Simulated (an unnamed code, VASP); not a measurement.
# In2O: VASP beside the unnamed code

One calculation is typed for both programs; each brings its own data sets and cutoff. How far apart do they land? The cell is generated by rule, not measured, and may not be a known phase. The cell is taken from a series of runs on this material, whose earlier steps may have relaxed, scaled, displaced or heated it; both programs get it as it stands.

Method: plane waves, with VASP 6.6.1 beside it; single point at PBEsol, in the unnamed code.

The structure was built from a prototype and need not be the compound's stable phase.

## 1. Set-up

It takes space group Cmce (No. 64, orthorhombic). The conventional cell has a = 7.105 Å, b = 7.105 Å, c = 10.048 Å, α = 90.00°, β = 90.00°, γ = 90.00°. Nearest to O lie 4 In at 2.14 to 2.21 Å. Nearest to In lie 2 O at 2.18 Å. Nearest to In lie 2 O at 2.21 Å. Nearest to In lie 2 O at 2.14 Å. Farther neighbours and most contacts between anions are not listed.

## 2. The unnamed code: single point, PBEsol

The unnamed code runs on its default PAW (the set named soft_2) files.

With cell and atoms fixed, the geometry can't cause a difference; cores, projectors, grids and the points listed under the comparison can.

input.yaml

```yaml
crystal:
  lattice:
    - [5.0239327562, 0.0, 0.0]
    - [0.0, 5.0239327562, 0.0]
    - [0.0, 0.0, 10.0478655124]
  atoms:
    - { symbol: O, position: [-0.0056299064, 0.0056299064, 0.0] }
    - { symbol: O, position: [0.0056299064, -0.0056299064, 0.5] }
    - { symbol: O, position: [0.4943700936, 0.5056299064, 0.25] }
    - { symbol: O, position: [0.5056299064, 0.4943700936, 0.75] }
    - { symbol: In, position: [0.2504185326, 0.2495814674, 0.125] }
    - { symbol: In, position: [0.2495814674, 0.2504185326, 0.625] }
    - { symbol: In, position: [0.7504185326, 0.7495814674, 0.125] }
    - { symbol: In, position: [0.7495814674, 0.7504185326, 0.625] }
    - { symbol: In, position: [0.75, 0.25, 0.375] }
    - { symbol: In, position: [0.75, 0.25, 0.875] }
    - { symbol: In, position: [0.25, 0.75, 0.375] }
    - { symbol: In, position: [0.25, 0.75, 0.875] }
kpoints:
  mp_grid: { grid: [8, 8, 4] }
hamiltonian:
  xc: pbesol
scf:
  occupations: { method: methfessel_paxton, width: 0.2 }
output:
  forces: true
  stress: true
  eigenvalues: true
```

The run is started by

```console
$ dft run input.yaml --threads 8 --pin off --max-ram 14336MiB --backend cpu --events-out ev --progress --plain --runs-dir out
```

Numbers of over 12 decimals in the logs are rounded to 6 here.

What it wrote:

```text
Engine: dft, x86_64-unknown-linux-gnu
Pseudopotentials: kind: paw
Pseudopotential: O, paw, valence charge 6, recommended cutoff 420 eV (normal), O.paw
Pseudopotential: In, paw, valence charge 13, recommended cutoff 420 eV (normal), In.paw
Functional definition: PBEsol
  exchange = pbesol_x
  correlation = pbesol_c
Crystal: 12 atoms, lattice volume = 253.607 Å³
Basis set: ecut = 420 eV, 5013 PW (Γ), exchange–correlation on 72×72×144 points (8 copies of the dense FFT grid, shifted against one another)
Bands: 77, of which v1, the nominal top of the filled ones, is band 64 counted from 1 (63 counted from 0)
Symmetry: 8 space group operations
Space group: Cmce (ITA 64), of the structure as read, at distance tolerance 6.3e-5 Å
k-points: 63 of 256
Non-local potential: O, projectors of the file, l = 0: 2, l = 1: 2, l = 2: 1
Non-local potential: In, projectors of the file, l = 0: 2, l = 1: 2, l = 2: 2, l = 3: 2
PAW form: soft (Blöchl's): semilocal exchange-correlation on the pseudo side does not see the compensation charge
PAW frozen core: O, regenerated for the run's functional, and the local potential with it (the file was generated under x = pbe(κ = 0.804, μ = 0.219515), c = pbe(β = 0.066725))
PAW frozen core: In, regenerated for the run's functional, and the local potential with it (the file was generated under x = pbe(κ = 0.804, μ = 0.219515), c = pbe(β = 0.066725))
PAW one-centre angular grid: O, 110 points (default); XC on 64 Gauss nodes
PAW one-centre angular grid: In, 590 points (default); XC on 64 Gauss nodes
Initial density: superposition of atomic densities (neutral atoms: chi_scale 0, normalization atom), corrected by the library's trained network
Initial wavefunctions: pseudopotential atomic-orbital guess
Functional: x = pbesol(κ = 0.804, μ = 0.123457), c = pbesol(β = 0.046)
SCF iter   1: F=—  HF=-46440.223645 eV  |F-HF|=—  |Δ(HF+E_count)|=         —  Δρ=1.06e-2  dr2=2.16e-1  ethr=1.77e-3  ⟨swp⟩=7.1  Hψ=17970  notcnv=0
preconditioner: auto → Kerker (q_TF=auto, 2.434 Å⁻¹)  [metal: Δε(μ)=0.024 eV  Ē_g=14.071 eV  σ=0.200 eV  W_gap=0.10  n_scr=54 (ndim 8)  ℏωp=26.4 eV  f_vac=0.000  D(μ)=5.18/eV (n_scr^D=38)]
SCF iter   2: F=—  HF=-46440.177490 eV  |F-HF|=—  |Δ(HF+E_count)|=   4.62e-2  S|Δr|=    0.00e0  Δρ=4.44e-3  dr2=4.06e-2  ethr=1.68e-4  ⟨swp⟩=2.1  Hψ=9624  notcnv=0
SCF iter   3: F=—  HF=-46440.171045 eV  |F-HF|=—  |Δ(HF+E_count)|=   6.44e-3  S|Δr|=    0.00e0  Δρ=1.17e-3  dr2=3.25e-3  ethr=3.17e-5  ⟨swp⟩=3.0  Hψ=8899  notcnv=0
SCF iter   4: F=—  HF=-46440.170845 eV  |F-HF|=—  |Δ(HF+E_count)|=   2.00e-4  S|Δr|=    0.00e0  Δρ=1.79e-4  dr2=9.00e-5  ethr=2.54e-6  ⟨swp⟩=1.3  Hψ=5881  notcnv=0
SCF iter   5: F=—  HF=-46440.170921 eV  |F-HF|=—  |Δ(HF+E_count)|=   7.62e-5  S|Δr|=    0.00e0  Δρ=3.89e-5  dr2=3.20e-6  ethr=7.03e-8  ⟨swp⟩=2.7  Hψ=8705  notcnv=0
SCF iter   6: F=—  HF=-46440.170922 eV  |F-HF|=—  |Δ(HF+E_count)|=   5.84e-7  S|Δr|=    0.00e0  Δρ=1.01e-5  dr2=3.47e-7  ethr=2.50e-9  ⟨swp⟩=2.0  Hψ=8023  notcnv=0
SCF iter   7: F=-46440.170922 eV  HF=-46440.170922 eV  |F-HF|=8.69e-9  |Δ(HF+E_count)|=   7.49e-8  S|Δr|=    0.00e0  Δρ=3.13e-6  dr2=3.13e-8  ethr=7.81e-11  ⟨swp⟩=10.2  Hψ=19551  notcnv=0
SCF 1 converged in 7 iterations: F = -46440.170922 eV  dr2 = 3.13e-8
  greatest PAW one-centre occupation: 0.987 electrons in one spin orbital (limit 2), on the In atom at site 8 (counted from 0), in its partial waves of l = 2
SCF converged after 7 iterations
Stability not checked: this state was not tested for a lower state beside it, because cold or Methfessel-Paxton smearing, or corrected tetrahedra, fill the levels in a way that the test cannot read (fill_not_monotonic; see scf.lower_state_search)
Free energy (F): -46440.170922 eV
Harris-Foulkes:  -46440.170922 eV  (|F-HF|=8.69e-9)
Internal energy: -46440.185478 eV  (E = F + TS)
E sigma→0 (E₀):  -46440.174561 eV
Entropy (-TS):   0.014556 eV (1.213 meV/atom)
Fermi energy:    8.850155 eV
--- Per-component energies (eV) ---
  E_band       = -327.347499
  E_kinetic    = 2636.996812
  E_local      = -10820.044153  (includes V_loc(G=0)·N_el)
  E_nonlocal   = 3149.028882
  E_hartree    = 4219.977159
  E_xc         = -1990.614678
  E_vxc        = -1161.899894  (∫ρ·V_xc dr)
  E_paw        = -33286.445357  (= ΣΔE_a)
  E_vpaw       = -2571.409549  (= ΣTr[D̂ρ^β])
  E_aug_tail   = 0.009668  (compensation charges beyond the density's cutoff)
  E_ewald      = -10351.122183
  E_core_change = 2.028372  (= ΣΔE_core)
  E_smearing   = 0.014556  (= −TS)
  E_closure    = 0.000000  (closes the sum)
  Σ components = -46440.170922   (vs F -46440.170922, Δ=0.00e0)
--- Forces (eV/Å), atoms counted from 1 ---
  atom   1  O     -0.06841472     0.06841472    -0.00118485
  atom   2  O      0.06841472    -0.06841472    -0.00118485
  atom   3  O     -0.06841472     0.06841472     0.00118485
  atom   4  O      0.06841472    -0.06841472     0.00118485
  atom   5  In     0.03827468    -0.03827468     0.00000000
  atom   6  In    -0.03827468     0.03827468     0.00000000
  atom   7  In     0.03827468    -0.03827468     0.00000000
  atom   8  In    -0.03827468     0.03827468    -0.00000000
  atom   9  In     0.00000000     0.00000000     0.00000000
  atom  10  In     0.00000000     0.00000000    -0.00000000
  atom  11  In     0.00000000     0.00000000     0.00000000
  atom  12  In     0.00000000     0.00000000     0.00000000
  max |Σ_I F_I| component: 1.39e-17 eV/Å
--- Stress (GPa, compression-positive) ---
        0.038739      -0.000209       0.000000
       -0.000209       0.038739       0.000000
        0.000000       0.000000       0.038854
  P = ⅓ Tr σ = 0.0388 GPa (0.388 kbar)
--- Band table (eV; the first three rows and the last of 63) ---
  k-point 0: bands = [... 60 lower, 7.0415, 8.7988, 8.8010, 9.6122, 9.6441, 10.2006, 10.2011, 10.2352, ... 9 higher]
  k-point 1: bands = [... 60 lower, 7.2713, 8.0503, 9.6739, 9.7160, 9.7183, 10.0479, 10.1123, 10.1140, ... 9 higher]
  k-point 2: bands = [... 60 lower, 7.5319, 7.5319, 9.8454, 9.8454, 9.9062, 9.9062, 9.9967, 9.9967, ... 9 higher]
  k-point 62: bands = [... 60 lower, 8.3900, 8.3900, 8.3928, 8.3928, 8.8196, 8.8196, 8.8293, 8.8293, ... 9 higher]
```

The job ended after 5.6 s (8 threads of Intel Xeon Platinum 8488C (Sapphire Rapids), shared host; peak memory 1.7 GiB).

The run ends at a pressure of 0.04 GPa, with forces up to 0.097 eV/Å.

## 3. VASP: single point, PBEsol

The same cell, functional, mesh and smearing now go to VASP, with its own data sets and cutoff.

Lines of VASP's logs that name or quote its potential files are left out.

INCAR

```
SYSTEM = In2O
PREC = Accurate
ENCUT = 600
EDIFF = 1E-06
NELM = 120
ISMEAR = 1
SIGMA = 0.2
LREAL = .FALSE.
ALGO = Normal
GGA = PS
NBANDS = 79
LORBIT = 11
LWAVE = .FALSE.
LCHARG = .FALSE.
ISIF = 2
LASPH = .TRUE.
GGA_COMPAT = .FALSE.
KPAR = 2
```

POSCAR

```
In2O
1.0
    5.0239327562      0.0000000000      0.0000000000
    0.0000000000      5.0239327562      0.0000000000
    0.0000000000      0.0000000000     10.0478655124
O In
4 8
Direct
    0.9943700936      0.0056299064      0.0000000000
    0.0056299064      0.9943700936      0.5000000000
    0.4943700936      0.5056299064      0.2500000000
    0.5056299064      0.4943700936      0.7500000000
    0.2504185326      0.2495814674      0.1250000000
    0.2495814674      0.2504185326      0.6250000000
    0.7504185326      0.7495814674      0.1250000000
    0.7495814674      0.7504185326      0.6250000000
    0.7500000000      0.2500000000      0.3750000000
    0.7500000000      0.2500000000      0.8750000000
    0.2500000000      0.7500000000      0.3750000000
    0.2500000000      0.7500000000      0.8750000000
```

KPOINTS

```
Automatic mesh
0
Gamma
8 8 4
0 0 0
```

PAW data sets: O and In_d (PBE family, release 64).

The run is started by

```console
$ mpirun -np 2 vasp_std
```

What it wrote:

```text
[banner, memory and clock lines left out]
running    2 mpi-ranks, on    1 nodes
 distrk:  each k-point on    1 cores,    2 groups
 distr:  one band on    1 cores,    1 groups

 POSCAR found type information on POSCAR O In
 POSCAR found :  2 types and      12 ions
|                                                                             |
|               ----> ADVICE to this user running VASP <----                  |
|                                                                             |
|     You enforced a specific xc type in the INCAR file but a different       |
|     [... a line on the potential file left out ...]
|     I HOPE YOU KNOW WHAT YOU ARE DOING!                                     |
|                                                                             |

 LDA part: xc-table for (Slater+PW92), standard interpolation
 POSCAR, INCAR and KPOINTS ok, starting setup
 FFT: planning ... GRIDC
 FFT: planning ... GRID_SOFT
 FFT: planning ... GRID
 WAVECAR not read
 entering main loop
       N       E                     dE             d eps       ncg     rms          rms(c)
DAV:   1     0.174621285222E+04    0.17462E+04   -0.62455E+04 10064   0.242E+03
DAV:   2     0.323483157394E+03   -0.14227E+04   -0.13737E+04  9954   0.660E+02
DAV:   3    -0.895784104241E+01   -0.33244E+03   -0.31314E+03 10591   0.275E+02
DAV:   4    -0.565633829272E+02   -0.47606E+02   -0.45928E+02 12740   0.946E+01
DAV:   5    -0.580346285586E+02   -0.14712E+01   -0.14609E+01 11956   0.185E+01    0.203E+01
DAV:   6    -0.488854158742E+02    0.91492E+01   -0.44552E+01 14062   0.410E+01    0.255E+01
DAV:   7    -0.486734129011E+02    0.21200E+00   -0.84013E+00 11259   0.116E+01    0.625E+00
DAV:   8    -0.485236895832E+02    0.14972E+00   -0.19701E+00 14341   0.473E+00    0.286E+00
DAV:   9    -0.484845190509E+02    0.39171E-01   -0.23880E-01 13001   0.386E+00    0.152E+00
DAV:  10    -0.484566596079E+02    0.27859E-01   -0.86451E-02 12974   0.195E+00    0.355E-01
DAV:  11    -0.484590049320E+02   -0.23453E-02   -0.27506E-02 13047   0.635E-01    0.231E-01
DAV:  12    -0.484587035323E+02    0.30140E-03   -0.12144E-03 14622   0.181E-01    0.149E-01
DAV:  13    -0.484586090936E+02    0.94439E-04   -0.59542E-04 14694   0.124E-01    0.447E-02
DAV:  14    -0.484585966520E+02    0.12442E-04   -0.38523E-05 15109   0.578E-02    0.494E-02
DAV:  15    -0.484585960580E+02    0.59394E-06   -0.49545E-06  9853   0.185E-02
   1 F= -.48458596E+02 E0= -.48463527E+02  d E =0.147943E-01
```

Parts of OUTCAR (step 3):

```text
ion  position               nearest neighbor table
   1  0.994  0.006  0.000-  10 2.14   7 2.18   5 2.18  12 2.21
   2  0.006  0.994  0.500-  11 2.14   8 2.18   6 2.18   9 2.21
   3  0.494  0.506  0.250-  11 2.14   7 2.18   5 2.18   9 2.21
   4  0.506  0.494  0.750-  10 2.14   8 2.18   6 2.18  12 2.21
   5  0.250  0.250  0.125-   1 2.18   3 2.18   9 3.55  10 3.55  11 3.55  12 3.55   7 3.55   7 3.55
                             7 3.55   7 3.55  11 3.55   9 3.55  10 3.55  12 3.55
   6  0.250  0.250  0.625-   2 2.18   4 2.18   9 3.55  10 3.55  11 3.55  12 3.55   8 3.55   8 3.55
                             8 3.55   8 3.55  11 3.55  12 3.55   9 3.55  10 3.55
   7  0.750  0.750  0.125-   1 2.18   3 2.18   9 3.55  10 3.55  11 3.55  12 3.55   5 3.55   5 3.55
                             5 3.55   5 3.55   9 3.55  11 3.55  12 3.55  10 3.55
   8  0.750  0.750  0.625-   2 2.18   4 2.18   9 3.55  10 3.55  11 3.55  12 3.55   6 3.55   6 3.55
                             6 3.55   6 3.55   9 3.55  10 3.55  11 3.55  12 3.55
   9  0.750  0.250  0.375-   2 2.21   3 2.21   5 3.55   6 3.55   7 3.55   8 3.55  11 3.55  11 3.55
                            11 3.55  11 3.55   8 3.55   6 3.55   5 3.55   7 3.55
  10  0.750  0.250  0.875-   1 2.14   4 2.14   5 3.55   6 3.55   7 3.55   8 3.55  12 3.55  12 3.55
                            12 3.55  12 3.55   8 3.55   6 3.55   5 3.55   7 3.55
  11  0.250  0.750  0.375-   2 2.14   3 2.14   5 3.55   6 3.55   7 3.55   8 3.55   9 3.55   9 3.55
                             9 3.55   9 3.55   6 3.55   8 3.55   7 3.55   5 3.55
  12  0.250  0.750  0.875-   1 2.21   4 2.21   5 3.55   6 3.55   7 3.55   8 3.55  10 3.55  10 3.55
                            10 3.55  10 3.55   6 3.55   8 3.55   7 3.55   5 3.55

  LATTYP: Found a simple tetragonal cell.
 ALAT       =     5.0239327562
 C/A-ratio  =     2.0000000000

 Subroutine GETGRP returns: Found  8 space group operations
 (whereof  2 operations were pure point group operations)

The static configuration has the point symmetry C_1h.
 The point group associated with its full space group is D_2h.

 Found     63 irreducible k-points:

   k-points           NKPTS =     63   k-points in BZ     NKDIM =     63   number of bands    NBANDS=     79

   dimension x,y,z NGX =    40 NGY =   40 NGZ =   80
   dimension x,y,z NGXF=    80 NGYF=   80 NGZF=  160

   ENCUT  =  600.0 eV  44.10 Ry    6.64 a.u.  10.03 10.03 20.07*2*pi/ulx,y,z

   NELECT =     128.0000    total number of electrons

 k-points in reciprocal lattice and weights: Automatic mesh
   0.00000000  0.00000000  0.00000000       0.004
   0.12500000  0.00000000  0.00000000       0.016
   0.25000000  0.00000000  0.00000000       0.016
   0.37500000  0.00000000  0.00000000       0.016
   0.50000000  0.00000000  0.00000000       0.008
   0.12500000  0.12500000  0.00000000       0.008
  -0.12500000  0.12500000  0.00000000       0.008
   0.25000000  0.12500000  0.00000000       0.016
  -0.12500000  0.25000000  0.00000000       0.016
[...]
0.50000000  0.37500000  0.50000000       0.016
   0.50000000  0.50000000  0.50000000       0.004

 average (electrostatic) potential at core
       1 -69.4695       2 -69.4695       3 -69.4695       4 -69.4695       5 -94.7231
       6 -94.7231       7 -94.7231       8 -94.7231       9 -94.6726      10 -94.7847
      11 -94.7847      12 -94.6726

 E-fermi :   6.2237

 k-point     1 :       0.0000    0.0000    0.0000
  band No.  band energies     occupation
    ...
     59       3.8756      2.00000
     60       4.4102      2.00000
     61       4.4121      2.00000
     62       6.1700      1.43692
     63       6.1720      1.42168
     64       6.9866     -0.00000
     65       7.0182     -0.00000
     66       7.5767     -0.00000
     67       7.5773     -0.00000
     68       7.6111     -0.00000
    ...

 k-point     2 :       0.1250    0.0000    0.0000
  band No.  band energies     occupation
    ...
     59       3.8575      2.00000
     60       4.5269      2.00000
     61       4.6428      2.00000
     62       6.0148      2.05834
     63       6.0155      2.05775
     64       7.1306     -0.00000
     65       7.1626     -0.00000
     66       7.3780     -0.00000
     67       7.4928     -0.00000
     68       7.5312     -0.00000
    ...

 k-point     3 :       0.2500    0.0000    0.0000
  band No.  band energies     occupation
    ...
     59       3.7211      2.00000
     60       4.8680      2.00000
     61       4.9098      2.00000
     62       5.8409      2.02090
     63       5.8429      2.02154
     64       7.2203     -0.00000
     65       7.2460     -0.00000
     66       7.3031     -0.00000
     67       7.3877     -0.00000
     68       7.4167     -0.00000
    ...

  Total        0.3255792      0.3255792      0.3285437     -0.0010795      0.0000000      0.0000000
  in kB        2.0568648      2.0568648      2.0755936     -0.0068201      0.0000000      0.0000000
  external PRESSURE =       2.0631078 kB  Pullay stress =       0.0000000 kB

  energy-cutoff  :      600.00
  volume of cell :      253.61
      direct lattice vectors                 reciprocal lattice vectors
     5.023932756  0.000000000  0.000000000     0.199047250  0.000000000  0.000000000
     0.000000000  5.023932756  0.000000000     0.000000000  0.199047250  0.000000000
     0.000000000  0.000000000 10.047865512     0.000000000  0.000000000  0.099523625

 POSITION                                       TOTAL-FORCE (eV/Angst)
 -----------------------------------------------------------------------------------
      4.99565      0.02828      0.00000        -0.064798      0.064798     -0.000869
      0.02828      4.99565      5.02393         0.064798     -0.064798     -0.000869
      2.48368      2.54025      2.51197        -0.064798      0.064798      0.000869
      2.54025      2.48368      7.53590         0.064798     -0.064798      0.000869
      1.25809      1.25388      1.25598         0.038830     -0.038830      0.000000
      1.25388      1.25809      6.27992        -0.038830      0.038830      0.000000
      3.77005      3.76585      1.25598         0.038830     -0.038830      0.000000
      3.76585      3.77005      6.27992        -0.038830      0.038830      0.000000
      3.76795      1.25598      3.76795         0.000000      0.000000     -0.000000
      3.76795      1.25598      8.79188         0.000000      0.000000     -0.000000
      1.25598      3.76795      3.76795         0.000000      0.000000     -0.000000
      1.25598      3.76795      8.79188         0.000000      0.000000     -0.000000
 -----------------------------------------------------------------------------------
    total drift:                               -0.000000     -0.000000     -0.000000

  FREE ENERGIE OF THE ION-ELECTRON SYSTEM (eV)
  ---------------------------------------------------
  free  energy   TOTEN  =       -48.4585960580 eV

  energy  without entropy=      -48.4733903713  energy(sigma->0) =      -48.46352750

 total charge
# of ion       s       p       d       tot
------------------------------------------
    1        1.593   3.382   0.000   4.975
    2        1.593   3.382   0.000   4.975
    3        1.593   3.382   0.000   4.975
    4        1.593   3.382   0.000   4.975
    5        0.849   0.503   9.923  11.276
    6        0.849   0.503   9.923  11.276
    7        0.849   0.503   9.923  11.276
    8        0.849   0.503   9.923  11.276
    9        0.865   0.487   9.916  11.269
   10        0.833   0.522   9.931  11.286
   11        0.833   0.522   9.931  11.286
   12        0.865   0.487   9.916  11.269
--------------------------------------------------
tot         13.167  17.560  79.388 110.114

[... 3 further parts left out ...]
```

The run ends at a pressure of 0.21 GPa, with forces up to 0.092 eV/Å.

## 4. Comparison

Known differences besides the potentials themselves: the cutoff is 420 eV in the unnamed code and 600 eV in VASP; the unnamed code makes its cores anew for this functional, VASP keeps those of its PBE data sets. Total energies have different zeros and are not compared.

The two programs side by side:

```
      quantity  unnamed  VASP  difference
pressure (GPa)    0.04  0.21       -0.17
```

Forces on 7 of the 12 atoms, those with the largest forces and the largest differences (eV/Å; atoms numbered as in POSCAR):

```csv
atom,"unnamed code x, y, z","VASP x, y, z"
O1,"-0.068, 0.068, -0.001","-0.065, 0.065, -0.001"
O2,"0.068, -0.068, -0.001","0.065, -0.065, -0.001"
O3,"-0.068, 0.068, 0.001","-0.065, 0.065, 0.001"
O4,"0.068, -0.068, 0.001","0.065, -0.065, 0.001"
In5,"0.038, -0.038, 0.000","0.039, -0.039, 0.000"
In6,"-0.038, 0.038, 0.000","-0.039, 0.039, 0.000"
In7,"0.038, -0.038, 0.000","0.039, -0.039, 0.000"
```

The forces differ by 1.7 meV/Å r.m.s., which is 4.9 % of the r.m.s. force of 0.04 eV/Å (both taken over all components).

[end of part 1 of 2]

[Lines on the potential files, build, host, timing and source positions are cut from VASP's logs without a mark.]

[Logs are printed without paths, hosts, clocks, repeated set-up lines and the standing remarks that a program may print on its own settings, such as how far it seeks lower states.]

[Hosts, paths, dates, database ids (printed as entryN), source tags and the programs' standing remarks are cut or masked in the printed files.]
